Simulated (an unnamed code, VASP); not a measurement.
# Zr15Nb14Ni21 in two plane-wave programs

Aim: how closely do two programs agree when they are given the same cell, functional and k mesh? Of the first pair: The structure shown is frame 72 of the unnamed code's trajectory.

Main program and level: unnamed code; plane waves, with VASP 6.6.1 beside it; PBE.

## 1. The structure

The cell holds 100 atoms: 28 Nb, 42 Ni and 30 Zr. Cell: a = 11.843 Å, b = 11.843 Å, c = 11.843 Å, α = 90.0°, β = 90.0°, γ = 90.0°. As first built, before any earlier steps moved the atoms or strained the cell (in the runner's words): 100 atoms (28 Nb, 42 Ni, 30 Zr) packed at random in a cube at 7.8 g/cm^3 and pushed apart as soft spheres; a start for melting by ab initio MD, not an equilibrated structure.

## 2. The unnamed code: dynamics, PBE

The unnamed code runs on its default PAW (the set named soft_2) files.

One frame of this run of dynamics is then solved in both programs, so the motion causes no difference.

Input file input.yaml:

```yaml
crystal:
  lattice:
    - [11.8434, 0.0, 0.0]
    - [0.0, 11.8434, 0.0]
    - [0.0, 0.0, 11.8434]
  atoms:
    - { symbol: Nb, position: [0.21641, 0.5261, 0.12451] }
    - { symbol: Nb, position: [0.10265, 0.73634, 0.95439] }
    - { symbol: Nb, position: [0.62691, 0.26795, 0.07991] }
    - { symbol: Nb, position: [0.03646, 0.80548, 0.73954] }
    - { symbol: Nb, position: [0.6666, 0.12181, 0.72798] }
    - { symbol: Nb, position: [0.616, 0.16037, 0.50748] }
    - { symbol: Nb, position: [0.19841, 0.74004, 0.53072] }
    - { symbol: Nb, position: [0.36091, 0.76143, 0.7273] }
    - { symbol: Nb, position: [0.81166, 0.06425, 0.07498] }
    - { symbol: Nb, position: [0.85368, 0.797, 0.90344] }
    - { symbol: Nb, position: [0.46308, 0.61185, 0.25609] }
    - { symbol: Nb, position: [0.14937, 0.92474, 0.35682] }
    - { symbol: Nb, position: [0.918, 0.58563, 0.01194] }
    - { symbol: Nb, position: [0.81232, 0.03897, 0.55889] }
    - { symbol: Nb, position: [0.6664, 0.40637, 0.83153] }
    - { symbol: Nb, position: [0.46553, 0.04513, 0.07822] }
    - { symbol: Nb, position: [0.48827, 0.22306, 0.93794] }
    - { symbol: Nb, position: [0.70921, 0.85492, 0.10051] }
    - { symbol: Nb, position: [0.03376, 0.59322, 0.58536] }
    - { symbol: Nb, position: [0.13009, 0.51324, 0.89389] }
    - { symbol: Nb, position: [0.22429, 0.38132, 0.34242] }
    - { symbol: Nb, position: [0.33591, 0.55867, 0.44851] }
    - { symbol: Nb, position: [0.18888, 0.16182, 0.34256] }
    - { symbol: Nb, position: [0.85296, 0.48123, 0.68065] }
    - { symbol: Nb, position: [0.91993, 0.21172, 0.69426] }
    - { symbol: Nb, position: [0.25625, 0.93517, 0.61609] }
    - { symbol: Nb, position: [0.28556, 0.92256, 0.004] }
    - { symbol: Nb, position: [0.60888, 0.76179, 0.87955] }
    - { symbol: Ni, position: [0.75896, 0.59785, 0.83217], spin: 0.6 }
    - { symbol: Ni, position: [0.01763, 0.02733, 0.66085], spin: 0.6 }
[... 64 atom lines left out ...]
    - { symbol: Zr, position: [0.41096, 0.22593, 0.3609] }
    - { symbol: Zr, position: [0.71308, 0.75966, 0.47397] }
    - { symbol: Zr, position: [0.07794, 0.76036, 0.17173] }
    - { symbol: Zr, position: [0.13992, 0.11051, 0.83398] }
    - { symbol: Zr, position: [0.65056, 0.01391, 0.92048] }
    - { symbol: Zr, position: [0.98263, 0.115, 0.44385] }
magnetization:
  spin_polarized: true
kpoints:
  mp_grid: { grid: [1, 1, 1] }
hamiltonian:
  xc: pbe
scf:
  occupations: { method: fermi_dirac, width: 0.142 }
  lower_state_search: "off"
output:
  forces: true
  stress: true
md:
  timestep: 3
  n_steps: 170
  ensemble: nvt_nose_hoover
  temperature: 1650
  initial_velocities: maxwell_boltzmann
  seed: 975
```

Started as:

```console
> dft run input.yaml --threads 32 --pin off --max-ram 143360MiB --backend cuda --events-out ev --progress --plain --runs-dir out
```

Numbers of over 12 decimals in the logs are rounded to 6 here.

The log of the run:

```text
Warning: md: disabling space-group detection — thermal motion breaks the input geometry's symmetry, so no spatial operation reduces the k-mesh or symmetrises the density; time reversal is kept, so that k and −k are solved as one point where they differ and the mesh holds both, and exact exchange and, on two spinor components, a DFT+U term hold to it where the run has them: on two components no moment then forms, and  [...]
Warning: output.stress: scf.convergence.dr2_threshold = 1e-7 eV (the SCF's general default) is looser than the 1e-8 eV advised for a printed stress (1e-10 eV for each atom of the cell: 100). What an SCF threshold leaves in a stress goes as its square root, and in the free energy as the threshold itself, and one threshold admits the most on a small cell: [figures from the program's tests cut] Set scf.convergence.dr2_threshold to 1e-8 eV or tighter. The thresh [...]
band count auto-derived: 917 (N_el = 1480.0; filled up to band 740; 904 by the electrons, moments and atoms)
Engine: dft, aarch64-unknown-linux-gnu
Pseudopotentials: kind: paw
Pseudopotential: Nb, paw, valence charge 13, recommended cutoff 420 eV (normal), Nb.paw
Pseudopotential: Ni, paw, valence charge 18, recommended cutoff 420 eV (normal), Ni.paw
Pseudopotential: Zr, paw, valence charge 12, recommended cutoff 420 eV (normal), Zr.paw
Functional definition: PBE
  parameter kappa = 0.804
  parameter beta = 0.066725
  exchange = pbe_x(kappa = kappa, mu = beta*pi^2/3)
  correlation = pbe_c(beta = beta)
[...]
Crystal: 100 atoms, lattice volume = 1661.228 Å³
Basis set: ecut = 420 eV, 32423 PW (Γ), exchange–correlation on 160×160×160 points (8 copies of the dense FFT grid, shifted against one another)
Bands: 917, of which v1, the nominal top of the filled ones, is band 740 counted from 1 (739 counted from 0)
Symmetry: 1 space group operations
k-points: 1
Non-local potential: Nb, projectors of the file, l = 0: 3, l = 1: 2, l = 2: 2, l = 3: 1
Non-local potential: Ni, projectors of the file, l = 0: 3, l = 1: 2, l = 2: 3, l = 3: 1
Non-local potential: Zr, projectors of the file, l = 0: 3, l = 1: 2, l = 2: 2, l = 3: 2
PAW form: soft (Blöchl's): semilocal exchange-correlation on the pseudo side does not see the compensation charge
PAW one-centre angular grid: Nb, 590 points (default); XC on 64 Gauss nodes
PAW one-centre angular grid: Ni, 590 points (default); XC on 64 Gauss nodes
PAW one-centre angular grid: Zr, 590 points (default); XC on 64 Gauss nodes
Initial density: superposition of atomic densities (chi_scale 0.1, normalization cell)
Starting moments: Σ|m| = 25.2 μB on 42 of 100 sites
Initial wavefunctions: pseudopotential atomic-orbital guess
[...]
Functional: x = pbe(κ = 0.804, μ = 0.219515), c = pbe(β = 0.066725)
SCF iter   1: F=—  HF=-498321.440711 eV  |F-HF|=—  |Δ(HF+E_count)|=         —  Δρ=1.18e-1 (↑5.80e-2 ↓1.18e-1)  dr2=8.23e2  dr2_m=1.94e1  M=3.810 μB ∫|m|=4.848 μB  β_m=0.30  ethr=3.10e-3  ⟨swp⟩=5.0  Hψ=5825  notcnv=0
preconditioner: auto → Kerker (q_TF=auto, 2.676 Å⁻¹)  [metal: Δε(μ)=0.012 eV  Ē_g=5.579 eV  σ=0.142 eV  W_gap=0.02  n_scr=514 (ndim 8)  ℏωp=23.8 eV  f_vac=0.000  D(μ)=82.81/eV (n_scr^D=750)]
spin=Collinear: Kerker preconditioning applied to the charge; magnetization (m = ρ↑ − ρ↓) channel mixes plain (no charge-response kernel on spin).
[...]
SCF 1 converged in 44 iterations: F = -498227.404460 eV  dr2 = 1.18e-8
[...]
md step    14: t =    42.00 fs  T =  1976.5 K  F+E_penalty+E_count = -498232.03945222 eV  E_kin = 25.292756 eV  conserved = -498206.30542420 eV  P_inst = 9.4512 GPa  (22 SCF iters)
[... from here on, the SCF cycles and remarks between the steps are left out ...]
md step    34: t =   102.00 fs  T =  1776.0 K  F+E_penalty+E_count = -498232.54421188 eV  E_kin = 22.727432 eV  conserved = -498206.30818120 eV  P_inst = 9.7647 GPa  (21 SCF iters)
md step    54: t =   162.00 fs  T =  1667.0 K  F+E_penalty+E_count = -498233.05706268 eV  E_kin = 21.332037 eV  conserved = -498206.31173783 eV  P_inst = 10.3119 GPa  (22 SCF iters)
md step    74: t =   222.00 fs  T =  1808.2 K  F+E_penalty+E_count = -498235.83091262 eV  E_kin = 23.139187 eV  conserved = -498206.31337721 eV  P_inst = 8.5426 GPa  (23 SCF iters)
md step    94: t =   282.00 fs  T =  1599.9 K  F+E_penalty+E_count = -498234.41214426 eV  E_kin = 20.473850 eV  conserved = -498206.31492104 eV  P_inst = 8.8562 GPa  (21 SCF iters)
md step   114: t =   342.00 fs  T =  1614.8 K  F+E_penalty+E_count = -498235.53509997 eV  E_kin = 20.664407 eV  conserved = -498206.30787441 eV  P_inst = 8.3519 GPa  (20 SCF iters)
md step   134: t =   402.00 fs  T =  1624.5 K  F+E_penalty+E_count = -498236.45981152 eV  E_kin = 20.788930 eV  conserved = -498206.31495926 eV  P_inst = 8.2383 GPa  (22 SCF iters)
md step   154: t =   462.00 fs  T =  1636.8 K  F+E_penalty+E_count = -498237.19832441 eV  E_kin = 20.945305 eV  conserved = -498206.31176881 eV  P_inst = 7.9743 GPa  (20 SCF iters)
md step   170: t =   510.00 fs  T =  1608.2 K  F+E_penalty+E_count = -498237.82919480 eV  E_kin = 20.579657 eV  conserved = -498206.31278277 eV  P_inst = 7.2668 GPa  (23 SCF iters)
[...]
Free energy (F): -498237.829195 eV
Harris-Foulkes:  -498237.829195 eV  (|F-HF|=2.33e-8)
Internal energy: -498230.798185 eV  (E = F + TS)
E sigma→0 (E₀):  -498234.313690 eV
Entropy (-TS):   -7.031010 eV (-70.310 meV/atom)
Fermi energy:    16.293509 eV
--- Per-component energies (eV) ---
  E_band       = -18107.924527
  E_kinetic    = 33063.148471
  E_local      = -240257.372346  (includes V_loc(G=0)·N_el)
  E_nonlocal   = 32478.705528
  E_hartree    = 100243.757145
  E_xc         = -13360.672985
  E_vxc        = -16329.038898  (∫ρ·V_xc dr)
  E_paw        = -243158.551619  (= ΣΔE_a)
  E_vpaw       = -27550.874721  (= ΣTr[D̂ρ^β])
  E_aug_tail   = 0.022340  (compensation charges beyond the density's cutoff)
  E_ewald      = -167239.834720
  E_smearing   = -7.031010  (= −TS)
  E_closure    = 0.000000  (closes the sum)
  Σ components = -498237.829195   (vs F -498237.829195, Δ=0.00e0)
--- Forces (eV/Å), atoms counted from 1 ---
[... 100 lines of forces left out ...]
  max |Σ_I F_I| component: 2.53e-5 eV/Å
--- Stress (GPa, compression-positive) ---
        6.088611       0.562362       0.201944
        0.562362       4.937756       0.913754
        0.201944       0.913754       6.764225
  P = ⅓ Tr σ = 5.9302 GPa (59.302 kbar)
--- MD trajectory: 170 steps, t = 0.0 → 510.0 fs ---
  final state: T = 1608.2 K   F+E_penalty+E_count = -498237.82919480 eV   E_kin = 20.579657 eV
  conserved energy: peak-to-peak 3.279e-2 eV (3.279e-4 eV/atom) over 510.0 fs
```

Run time: 4.4 min. Hardware: 1 × NVIDIA GB200 with 32 threads of Arm Neoverse V2, shared host; peak memory 1.6 GiB.

## 3. VASP: single point, PBE, pair 1

The same cell, functional, mesh and smearing now go to VASP, with its own data sets.

Lines of VASP's logs that name or quote its potential files are left out.

Input file INCAR:

```
SYSTEM = Zr15Nb14Ni21
PREC = Accurate
ENCUT = 520
EDIFF = 1E-06
NELM = 200
ISMEAR = -1
SIGMA = 0.142
LREAL = Auto
ALGO = Normal
GGA = PE
NBANDS = 664
ISPIN = 2
MAGMOM = 0 0 0 -0 -0 0 -0 -0 0 0 -0 -0 0 -0 -0 -0 -0 -0 -0 -0 -0 0 -0 0 0 0 -0 0 -0 -0 -0 0 0 0 -0 0 0 -0 -0 -0 -0 -0 -0 -0 -0 -0 0 0 0 0 0 -0 0 0 -0 -0 -0 -0 0 0 -0 -0 -0 -0 0 -0 -0 -0 0 -0 -0 -0 0 -0 0 0 -0 -0 -0 -0 -0 0 0 -0 0 -0 0 -0 -0 -0 0 0 0 0 0 0 0 0 -0 0
LASPH = .TRUE.
LMAXMIX = 4
LORBIT = 11
LWAVE = .FALSE.
LCHARG = .FALSE.
ISIF = 2
GGA_COMPAT = .FALSE.
NCORE = 2
```

Input file POSCAR:

```
Zr15Nb14Ni21
1.0
   11.8434000000      0.0000000000      0.0000000000
    0.0000000000     11.8434000000      0.0000000000
    0.0000000000      0.0000000000     11.8434000000
Nb Ni Zr
28 42 30
Direct
    0.1626222200      0.5272134691      0.1246263742
    0.0898390665      0.7486870324      0.9648411774
    0.6026141142      0.2321124002      0.0728675887
    0.0764983029      0.8585372444      0.7416789098
    0.6501511390      0.0841819072      0.7280848405
    0.6041339480      0.2094837631      0.4779877400
    0.2251887127      0.7423543915      0.5088065927
    0.3053177297      0.7909046389      0.6852761876
    0.8468851850      0.0612155293      0.1085836837
    0.8659675431      0.7957174460      0.8799837884
    0.4016583076      0.5196987352      0.2359964199
    0.1383048787      0.8934934225      0.3672087407
    0.9020213790      0.5892733506      0.0612155293
    0.8001925123      0.0670415590      0.5531350795
    0.6127463397      0.4337436885      0.8375128764
    0.4720772751      0.0190823581      0.1135653613
    0.4966479220      0.2081327997      0.9114781228
    0.6667004408      0.8171639901      0.0588513434
    0.0499856460      0.6127463397      0.6133373862
    0.1381360082      0.5099042505      0.9346133712
    0.2386139115      0.4032625766      0.2955232450
    0.3726125944      0.5360791665      0.4632960130
    0.2504348413      0.1670128510      0.3574142560
    0.8354864313      0.4573011129      0.7166860868
    0.9080162791      0.2385294763      0.6890757722
    0.2392893932      0.9934647145      0.5802387828
    0.2677440600      0.9625614266      0.0196734046
    0.6231318709      0.7967306686      0.8318557171
    0.7803502373      0.6172214060      0.8785483898
    0.0034618437      0.0371514937      0.6709222014
[... 64 atom lines left out ...]
    0.4546836213      0.2761031461      0.2770319334
    0.6873026327      0.7392302886      0.5348126383
    0.0385868923      0.8111690900      0.1632132665
    0.1560362734      0.1689548609      0.8084671631
    0.6703311549      0.0107232720      0.9455055136
    0.0214127700      0.1235287164      0.4467467112
```

Input file KPOINTS:

```
Automatic mesh
0
Gamma
1 1 1
0 0 0
```

The projector-augmented-wave data sets are Nb_sv, Ni and Zr_sv (PBE family, release 64).

Started as:

```console
> mpirun -np 8 vasp_gam
```

The log of the run:

```text
[banner, memory and clock lines left out]
running    8 mpi-ranks, on    1 nodes
[...]
LDA part: xc-table for (Slater+PW92), standard interpolation
 POSCAR, INCAR and KPOINTS ok, starting setup
[...]
entering main loop
       N       E                     dE             d eps       ncg     rms          rms(c)
DAV:   1     0.226167735118E+05    0.22617E+05   -0.57634E+05  2656   0.225E+03
DAV:   2     0.361353785947E+04   -0.19003E+05   -0.18482E+05  2720   0.768E+02
DAV:   3    -0.718906404097E+02   -0.36854E+04   -0.34902E+04  2920   0.348E+02
DAV:   4    -0.721659316035E+03   -0.64977E+03   -0.60350E+03  4344   0.112E+02
[...]
DAV:  35    -0.760008674609E+03    0.37669E-05   -0.26555E-05  3776   0.217E-02    0.194E-02
DAV:  36    -0.760008671553E+03    0.30561E-05   -0.15213E-05  3320   0.166E-02    0.107E-02
DAV:  37    -0.760008670781E+03    0.77185E-06   -0.43100E-06  2400   0.950E-03
   1 F= -.76000867E+03 E0= -.75651475E+03  d E =-.698784E+01  mag=     0.0003
```

From OUTCAR (step 3):

```text
  Total       65.2098082     74.8315673     76.9926722     -5.4232826      3.5783636      1.7542294
  in kB       62.8918418     72.1715831     74.2558687     -5.2305051      3.4511661      1.6918731
  external PRESSURE =      69.7730978 kB  Pullay stress =       0.0000000 kB

 POSITION                                       TOTAL-FORCE (eV/Angst)
 -----------------------------------------------------------------------------------
      1.92600      6.24400      1.47600        -0.486753      1.996274      0.862526
      1.06400      8.86700     11.42700         1.194674     -0.530664     -1.048331
      7.13700      2.74900      0.86300         0.269432      0.749532      2.479299
      0.90600     10.16800      8.78400        -0.875777     -1.729626      0.125584
      7.70000      0.99700      8.62300        -0.445520     -0.021026     -0.523499
[...]
5.38500      3.27000      3.28100         0.908407     -1.262058     -0.567962
      8.14000      8.75500      6.33400         0.244481      1.284496     -0.114691
      0.45700      9.60700      1.93300         0.529209     -0.217429      0.678925
      1.84800      2.00100      9.57500        -0.125678      0.441636      0.144447
      7.93900      0.12700     11.19800        -1.349316      0.026072      0.962016
      0.25360      1.46300      5.29100         0.563688     -1.536358      1.443419
 -----------------------------------------------------------------------------------
    total drift:                                0.000409     -0.005628     -0.005202

  FREE ENERGIE OF THE ION-ELECTRON SYSTEM (eV)
  ---------------------------------------------------
  free  energy   TOTEN  =      -760.0086707811 eV

  energy  without entropy=     -753.0208330747  energy(sigma->0) =     -756.51475193

 magnetization (x)
# of ion       s       p       d       tot
------------------------------------------
    1        0.000   0.000   0.000   0.000
    2        0.000   0.000   0.000   0.000
    3       -0.000  -0.000  -0.000  -0.000
    4       -0.000   0.000  -0.000  -0.000
    5        0.000   0.000   0.000   0.000
    6        0.000   0.000   0.000   0.000
    7        0.000   0.000   0.000   0.000
    8        0.000   0.000   0.000   0.000
    9       -0.000  -0.000  -0.000  -0.000
   10       -0.000  -0.000  -0.000  -0.000
   11        0.000   0.000  -0.000  -0.000
   12        0.000   0.000   0.000   0.000
   13       -0.000  -0.000  -0.000  -0.000
[...]
--------------------------------------------------
tot          0.000   0.000   0.000   0.000

[... 3 further parts left out ...]
[key lines of the parts left out:]
E-fermi :   9.8041
```

This run allows spin, but its moments start at zero, where symmetry between the spins tends to hold them, although Ni can carry a moment.

## 4. Comparison

Known differences besides the potentials themselves: the data sets hold 1480 valence electrons in the unnamed code (on its default PAW (the set named soft_2) files) and 1144 in VASP; the cutoff is 420 eV in the unnamed code and 520 eV in VASP (PREC = Accurate, projectors in real space). Total energies have different zeros and are not compared.

Forces on 7 of the 100 atoms, those with the largest forces and the largest differences (eV/Å; atoms numbered as in POSCAR):

```csv
atom,"unnamed code x, y, z","VASP x, y, z"
Nb9,"-0.175, 4.250, 1.572","-0.194, 4.552, 1.666"
Ni35,"-0.976, -0.292, 2.830","-0.968, -0.361, 2.960"
Ni50,"-0.605, -3.220, 0.814","-0.605, -3.187, 0.797"
Ni53,"1.126, -4.818, -0.814","1.131, -5.149, -0.927"
Ni56,"0.523, 3.000, -0.407","0.514, 2.964, -0.429"
Ni59,"-0.056, 3.419, -0.841","-0.069, 3.387, -0.814"
Zr85,"-0.175, 1.010, -3.065","-0.162, 1.063, -3.191"
```

The forces differ by 33 meV/Å r.m.s., which is 3.1 % of the r.m.s. force of 1.068 eV/Å (both taken over all components). At the cell compared the moments add up to 4.85 μB in the unnamed code and 0.00 μB in VASP, so unlike magnetic states are compared.

## 5. The unnamed code: dynamics, PBE

One frame of this run of dynamics is then solved in both programs, so the motion causes no difference.

The structure compared here is frame 121 of the unnamed code's trajectory.

This is the run of step 2 again, met here at its other cell.

[end of part 1 of 2]

[Lines on the potential files, build, host, timing and source positions are cut from VASP's logs without a mark.]

[Logs are printed without paths, hosts, clocks, repeated set-up lines and the standing remarks that a program may print on its own settings, such as how far it seeks lower states.]

[Hosts, paths, dates, database ids (printed as entryN), source tags and the programs' standing remarks are cut or masked in the printed files.]

[VASP runs that did not converge can be left out without a line of their own.]
